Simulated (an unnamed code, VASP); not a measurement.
# SnSe2: VASP beside the unnamed code, part 2 of 2

One calculation is typed for both programs; each brings its own data sets. How far apart do they land? Of the first pair: The structure shown is the start of the unnamed-code relaxation below; VASP solves that cell, so the two are compared at the walk's first step.

VASP 6.6.1 and the unnamed code.

So far: The starting structure; the unnamed code: relaxation, r2SCAN with D3(BJ); VASP: single point, r2SCAN with D3(BJ), start cell, pair 1.

### 3. VASP: single point, r2SCAN with D3(BJ), start cell, pair 1 (continued)

Level of this step: r2SCAN with D3(BJ); plane waves and PAW (Se, Sn_d) (VASP).

Numbers of over 12 decimals in the logs are rounded to 6 here.

OUTCAR, selected parts (step 3):

```text
ion  position               nearest neighbor table
   1  0.333  0.667  0.000-   3 2.73   3 2.73   3 2.73
   2  0.667  0.333  0.518-   3 2.73   3 2.73   3 2.73
   3  0.000  0.000  0.259-   1 2.73   2 2.73   1 2.73   2 2.73   1 2.73   2 2.73

  LATTYP: Found a hexagonal cell.
 ALAT       =     3.8350000000
 C/A-ratio  =     1.6010430248

 Subroutine GETGRP returns: Found 12 space group operations
 (whereof  6 operations were pure point group operations)

The static configuration has the point symmetry C_3v.
 The point group associated with its full space group is D_3d.

 Found     35 irreducible k-points:

   k-points           NKPTS =     35   k-points in BZ     NKDIM =     35   number of bands    NBANDS=     19

   dimension x,y,z NGX =    28 NGY =   28 NGZ =   42
   dimension x,y,z NGXF=    56 NGYF=   56 NGZF=   84

   ENCUT  =  440.0 eV  32.34 Ry    5.69 a.u.   6.56  6.56 10.50*2*pi/ulx,y,z

   NELECT =      26.0000    total number of electrons

 k-points in reciprocal lattice and weights: Automatic mesh
   0.00000000  0.00000000  0.00000000       0.004
   0.12500000  0.00000000  0.00000000       0.023
   0.25000000  0.00000000  0.00000000       0.023
   0.37500000  0.00000000  0.00000000       0.023
   0.50000000  0.00000000  0.00000000       0.012
   0.12500000  0.12500000  0.00000000       0.023
   0.25000000  0.12500000  0.00000000       0.047
   0.37500000  0.12500000  0.00000000       0.047
   0.25000000  0.25000000  0.00000000       0.023
[...]
0.25000000  0.25000000  0.50000000       0.023
   0.37500000  0.25000000  0.50000000       0.023

 average (electrostatic) potential at core
       1 -57.9365       2 -57.9365       3-108.5197

 E-fermi :   4.2604

 k-point     1 :       0.0000    0.0000    0.0000
  band No.  band energies     occupation
    ...
      9       3.1804      2.00000
     10       3.1805      2.00000
     11       3.4143      2.00000
     12       3.4143      2.00000
     13       3.7109      2.00000
     14       5.0981      0.00000
     15       7.3323      0.00000
     16       8.8014      0.00000
     17       8.8014      0.00000
     18      12.5203      0.00000
    ...

 k-point     2 :       0.1250    0.0000    0.0000
  band No.  band energies     occupation
    ...
      9       1.7630      2.00000
     10       2.6074      2.00000
     11       2.6759      2.00000
     12       3.6680      2.00000
     13       3.7777      2.00000
     14       6.0530      0.00000
     15       7.9374      0.00000
     16       8.6076      0.00000
     17       9.0576      0.00000
     18      11.9852      0.00000
    ...

 k-point     3 :       0.2500    0.0000    0.0000
  band No.  band energies     occupation
    ...
      9       0.2482      2.00000
     10       1.4452      2.00000
     11       1.9033      2.00000
     12       3.5315      2.00000
     13       3.6717      2.00000
     14       5.9779      0.00000
     15       8.1322      0.00000
     16       9.4070      0.00000
     17       9.7782      0.00000
     18      10.7497      0.00000
    ...

 Edisp (eV)   -0.50216

  Total      -0.27444    -0.27444    -0.40158     0.00000     0.00000     0.00000
  in kB      -5.62247    -5.62246    -8.22725     0.00000     0.00000     0.00000
  external pressure =       -6.49 kB  Pullay stress =        0.00 kB

  energy-cutoff  :      440.00
  volume of cell :       78.20
      direct lattice vectors                 reciprocal lattice vectors
     3.835000000  0.000000000  0.000000000     0.260756193  0.150547677  0.000000000
    -1.917500000  3.321207000  0.000000000     0.000000000  0.301095355  0.000000000
     0.000000000  0.000000000  6.140000000     0.000000000  0.000000000  0.162866450

 POSITION                                       TOTAL-FORCE (eV/Angst)
 -----------------------------------------------------------------------------------
     -0.00000      2.21414      0.00000         0.000000      0.000000      0.214661
      1.91750      1.10707      3.18000        -0.000000     -0.000000     -0.214661
      0.00000      0.00000      1.59000         0.000000     -0.000000     -0.000000
 -----------------------------------------------------------------------------------
    total drift:                               -0.000000     -0.000000     -0.000516

  FREE ENERGIE OF THE ION-ELECTRON SYSTEM (eV)
  ---------------------------------------------------
  free  energy   TOTEN  =       -55.1140359559 eV

  energy  without entropy=      -55.1140359559  energy(sigma->0) =      -55.11403596

 total charge
# of ion       s       p       d       tot
------------------------------------------
    1        1.482   2.351   0.027   3.861
    2        1.482   2.351   0.027   3.861
    3        1.023   1.035  10.098  12.156
--------------------------------------------------
tot          3.987   5.737  10.153  19.877

[... 3 further parts left out ...]
```

The run ends at a pressure of -0.65 GPa, with forces up to 0.21 eV/Å.

### 4. Comparison

Known differences besides the potentials themselves: VASP keeps PBE cores, the unnamed code makes them for the functional; fixed occupations in the unnamed code, narrow Gaussian smearing in VASP; the data sets hold 46 valence electrons in the unnamed code (on its default PAW (the set named soft_2) files) and 26 in VASP; the cutoff is 500 eV in the unnamed code and 440 eV in VASP. Total energies have different zeros and are not compared.

Forces (eV/Å; atoms numbered as in POSCAR):

| atom | unnamed code x, y, z | VASP x, y, z |
| --- | --- | --- |
| Se1 | 0.000, 0.000, 0.226 | 0.000, 0.000, 0.215 |
| Se2 | 0.000, 0.000, -0.226 | 0.000, 0.000, -0.215 |
| Sn3 | 0.000, 0.000, 0.000 | 0.000, 0.000, 0.000 |

The forces differ by 5.5 meV/Å r.m.s., which is 5.4 % of the r.m.s. force of 0.101 eV/Å (both taken over all components).

### 5. The unnamed code: relaxation, r2SCAN with D3(BJ)

This run makes the geometry at which the two programs are then compared. The cell compared in this pair holds 79.04 Å³, against 78.20 Å³ for the pair before.

The structure compared here is the end of the unnamed-code relaxation.

This is the run of step 2 again, met here at its other cell.

### 6. VASP: single point, r2SCAN with D3(BJ), cell relaxed in part, pair 2

The same cell, functional and mesh now go to VASP, with its own data sets.

The input, INCAR:

```
SYSTEM = SnSe2
PREC = Accurate
ENCUT = 550
EDIFF = 1E-06
NELM = 120
ISMEAR = 0
SIGMA = 0.01
LREAL = .FALSE.
ALGO = Normal
METAGGA = R2SCAN
IVDW = 12
VDW_S6 = 1
VDW_S8 = 0.78981345
VDW_A1 = 0.49484001
VDW_A2 = 5.73083694
LASPH = .TRUE.
NBANDS = 19
LORBIT = 11
LWAVE = .FALSE.
LCHARG = .FALSE.
ISIF = 2
GGA_COMPAT = .FALSE.
EFERMI = MIDGAP
LMIXTAU = .TRUE.
KPAR = 2
```

The input, POSCAR:

```
SnSe2
1.0
    3.8350000000      0.0000000000      0.0000000000
   -1.9175000000      3.3212074235      0.0000000000
    0.0000000000      0.0000000000      6.2058038465
Se Sn
2 1
Direct
    0.3333333333      0.6666666667      0.0059972153
    0.6666666667      0.3333333333      0.5119180941
    0.0000000000      0.0000000000      0.2589576547
```

The input, KPOINTS:

```
Automatic mesh
0
Gamma
8 8 4
0 0 0
```

Potentials, in the order of the species: Se and Sn_d (PBE family, release 64).

On the command line:

```bash
> mpirun -np 2 vasp_std
```

The program printed:

```text
[banner, memory and clock lines left out]
running    2 mpi-ranks, on    1 nodes
[...]
[... a notice as in an earlier step ...]

 LDA part: xc-table for (None), standard interpolation
 POSCAR, INCAR and KPOINTS ok, starting setup
[...]
entering main loop
       N       E                     dE             d eps       ncg     rms          rms(c)
DAV:   1     0.170852549848E+03    0.17085E+03   -0.13326E+04  1341   0.168E+03
DAV:   2    -0.333973903067E+02   -0.20425E+03   -0.19745E+03  1438   0.409E+02
DAV:   3    -0.582492438419E+02   -0.24852E+02   -0.24357E+02  1654   0.125E+02
DAV:   4    -0.590640281396E+02   -0.81478E+00   -0.81324E+00  1542   0.235E+01
[...]
DAV:  18    -0.546255637358E+02    0.51627E-05   -0.13579E-06   998   0.126E-02    0.271E-02
DAV:  19    -0.546256127316E+02   -0.48996E-04   -0.75872E-05  1330   0.815E-02    0.122E-02
DAV:  20    -0.546256123024E+02    0.42919E-06   -0.44633E-06  1515   0.143E-02
   1 F= -.55121874E+02 E0= -.55121874E+02  d E =0.000000E+00
```

OUTCAR, selected parts (step 6):

```text
 Edisp (eV)   -0.49626

  Total      -0.14073    -0.14073     0.04006    -0.00000    -0.00000     0.00000
  in kB      -2.85248    -2.85248     0.81207    -0.00000    -0.00000     0.00000
  external pressure =       -1.63 kB  Pullay stress =        0.00 kB

 POSITION                                       TOTAL-FORCE (eV/Angst)
 -----------------------------------------------------------------------------------
     -0.00000      2.21414      0.03722         0.000000      0.000000     -0.016322
      1.91750      1.10707      3.17686        -0.000000      0.000000      0.016322
      0.00000      0.00000      1.60704        -0.000000      0.000000      0.000000
 -----------------------------------------------------------------------------------
    total drift:                               -0.000000     -0.000000      0.000166

  FREE ENERGIE OF THE ION-ELECTRON SYSTEM (eV)
  ---------------------------------------------------
  free  energy   TOTEN  =       -55.1218737803 eV

  energy  without entropy=      -55.1218737803  energy(sigma->0) =      -55.12187378

[... 1 part as in an earlier step ...]

[... 2 further parts left out ...]
[key lines of the parts left out:]
E-fermi :   4.1299
```

The run ends at a pressure of -0.16 GPa, with forces up to 0.016 eV/Å.

### 7. Comparison

What differs besides the data sets and the points named for the pairs above, as far as they apply: the data sets hold 46 valence electrons in the unnamed code (on its default PAW (the set named soft_2) files) and 26 in VASP; the cutoff is 500 eV in the unnamed code and 550 eV in VASP; the unnamed code's pressure holds a Pulay correction, VASP's none. Total energies have different zeros and are not compared.

Compared:

| quantity | unnamed code | VASP | difference |
| --- | --- | --- | --- |
| pressure (GPa) | -0.20 | -0.16 | -0.04 |
| gap on the k mesh (eV) | 1.047 | 1.048 | -0.001 |

The largest component of a force difference here is 13 meV/Å. A gap on the mesh is an upper bound, since the band edges may lie between its points.

### 8. Outcome

| Property | Result |
| --- | --- |
| r.m.s. force difference (single point, r2SCAN with D3(BJ), start cell, pair 1) | 5.5 meV/Å |
| difference in gap on the k mesh (single point, r2SCAN with D3(BJ), cell relaxed in part, pair 2) | -0.0011 eV |
| r.m.s. force difference (single point, r2SCAN with D3(BJ), cell relaxed in part, pair 2) | 6.3 meV/Å |

**Reading.** The r.m.s. force difference is 6.3 meV/Å (single point, r2SCAN with D3(BJ), cell relaxed in part, pair 2), within the 12 meV/Å picked in this series as the mark of a large difference. The data sets hold unlike numbers of valence electrons (46 in the unnamed code and 26 in VASP), so part of the differences may come from the potentials. How closely two codes agree says nothing of how well the functional describes the real material.

[Lines on the potential files, build, host, timing and source positions are cut from VASP's logs without a mark.]

[Logs are printed without paths, hosts, clocks, repeated set-up lines and the standing remarks that a program may print on its own settings, such as how far it seeks lower states.]

[Hosts, paths, dates, database ids (printed as entryN), source tags and the programs' standing remarks are cut or masked in the printed files.]

[VASP runs that did not converge can be left out without a line of their own.]
